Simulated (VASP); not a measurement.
Input:

```yaml
crystal:
  lattice:
    - [0.00000, 2.22756, 2.35744]
    - [2.28030, 0.00000, 2.35744]
    - [2.28030, 2.22756, 0.00000]
  atoms:
    - { symbol: Zr, position: [0.00000, 0.00000, 0.00000] }
    - { symbol: N, position: [0.48705, 0.51295, 0.51295] }
```

All values below come from PBE GGA, VASP's PBE PAW potentials (set 64) (plane waves; VASP 6.6.1). Run with 520 eV cut-off, 12×12×12 Γ-centred mesh, first-order Methfessel-Paxton smearing of 0.10 eV, potentials Zr_sv N.

### Question
Give the stress tensor in GPa (positive for a compressed cell).

### Answer

```
 6.42   0.00   0.00
 0.00  17.55   0.00
 0.00   0.00  -8.27
```
The pressure is its mean diagonal, 5.24 GPa.

The compound is ZrN in the rock salt structure. The cell was not relaxed at this level, atoms are displaced from their ideal sites. The electron count is odd and the run is not spin-polarised, which forces a metal.
